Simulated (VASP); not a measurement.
All values below come from PBE GGA, VASP's PBE PAW potentials (set 64) (plane waves; VASP).

The input files of a VASP run:

File POSCAR:
```
SnS2
33.8725980
  0.1044854900   0.0000000000   0.0000000000
 -0.0522427598   0.0904870657   0.0000000000
  0.0000000000   0.0000000000   0.5000000000
Sn S
1 2
Cart
  0.0000000000   0.0000000000   0.2500000000
 -0.0000000621   0.0603247406   0.2933435000
  0.0522427923   0.0301623251   0.2066565000
```

INCAR:
```
SYSTEM = SnS2
PREC = Accurate; ENCUT = 300; LREAL = .False.
LASPH = .True.
EDIFF = 1E-6; NELM = 100; ALGO = Normal
LMAXMIX = 4
ISMEAR = -1; SIGMA = 0.05
GGA = PE
ISIF = 2
LWAVE = .False.; LCHARG = .False.
```

**KPOINTS**
```
K-points
0
gamma
  11 11 1
```

POTCAR, in this order: Sn_d S (PBE.64 set). Program: vasp_std.

Output of the run:

**OSZICAR**
```
       N       E                     dE             d eps       ncg     rms          rms(c)
DAV:   1     0.159600525224E+03    0.15960E+03   -0.96188E+03   640   0.928E+02
DAV:   2     0.185813248220E+01   -0.15774E+03   -0.15624E+03   724   0.249E+02
DAV:   3    -0.131941547933E+02   -0.15052E+02   -0.15030E+02   667   0.945E+01
DAV:   4    -0.135478353852E+02   -0.35368E+00   -0.35354E+00   851   0.160E+01
DAV:   5    -0.135518562363E+02   -0.40209E-02   -0.40207E-02   839   0.150E+00    0.968E+00
DAV:   6    -0.130612904879E+02    0.49057E+00   -0.11352E+00   828   0.123E+01    0.689E+00
DAV:   7    -0.130363719660E+02    0.24919E-01   -0.58120E-01   750   0.557E+00    0.940E-01
DAV:   8    -0.130187185839E+02    0.17653E-01   -0.10251E-01   759   0.342E+00    0.763E-01
DAV:   9    -0.130190697315E+02   -0.35115E-03   -0.50288E-03   712   0.479E-01    0.223E-01
DAV:  10    -0.130190394854E+02    0.30246E-04   -0.70078E-04   895   0.320E-01    0.126E-01
DAV:  11    -0.130190602853E+02   -0.20800E-04   -0.14187E-04   744   0.808E-02    0.492E-02
DAV:  12    -0.130190814542E+02   -0.21169E-04   -0.17695E-05   814   0.340E-02    0.198E-02
DAV:  13    -0.130191333445E+02   -0.51890E-04   -0.21056E-05   608   0.344E-02    0.150E-02
DAV:  14    -0.130191752080E+02   -0.41863E-04   -0.76237E-06   680   0.140E-02    0.783E-03
DAV:  15    -0.130192188866E+02   -0.43679E-04   -0.12907E-05   622   0.182E-02    0.727E-03
DAV:  16    -0.130192279028E+02   -0.90163E-05   -0.46120E-07   648   0.986E-03    0.439E-03
DAV:  17    -0.130192558095E+02   -0.27907E-04   -0.11520E-06   548   0.449E-03    0.353E-03
DAV:  18    -0.130192589951E+02   -0.31856E-05   -0.11532E-07   616   0.320E-03    0.191E-03
DAV:  19    -0.130192644859E+02   -0.54907E-05   -0.17742E-07   487   0.161E-03    0.885E-04
DAV:  20    -0.130192652008E+02   -0.71487E-06   -0.17263E-08   591   0.674E-04
   1 F= -.13019265E+02 E0= -.13019265E+02  d E =-.839988E-08
```

**OUTCAR**
```
------------------------ aborting loop because EDIFF is reached ----------------------------------------
  FORCE on cell =-STRESS in cart. coord.  units (eV):
  Direction    XX          YY          ZZ          XY          YZ          ZX
  --------------------------------------------------------------------------------------
  Total        4.0478367      4.0478346      2.2408988     -0.0000007      0.0000000      0.0000000
  in kB       35.3000685     35.3000506     19.5422609     -0.0000058      0.0000000      0.0000000
  external PRESSURE =      30.0474600 kB  Pullay stress =       0.0000000 kB
  volume of cell :      183.72
      direct lattice vectors                 reciprocal lattice vectors
     3.539195000  0.000000000  0.000000000     0.282550128  0.163130480  0.000000000
    -1.769598000  3.065032000  0.000000000     0.000000000  0.326260868  0.000000000
     0.000000000  0.000000000 16.936299000     0.000000000  0.000000000  0.059044777
  FREE ENERGIE OF THE ION-ELECTRON SYSTEM (eV)
  ---------------------------------------------------
  free  energy   TOTEN  =       -13.0192652008 eV

  energy  without entropy=      -13.0192651924  energy(sigma->0) =      -13.01926520
```
(Selected blocks of OUTCAR.)

At this cut-off the stress carries a Pulay error, which pulls relaxed volumes low. The cell holds a wide vacuum, so values per volume refer to the whole cell.

The cell is a sheet with vacuum, built from a generated structure.
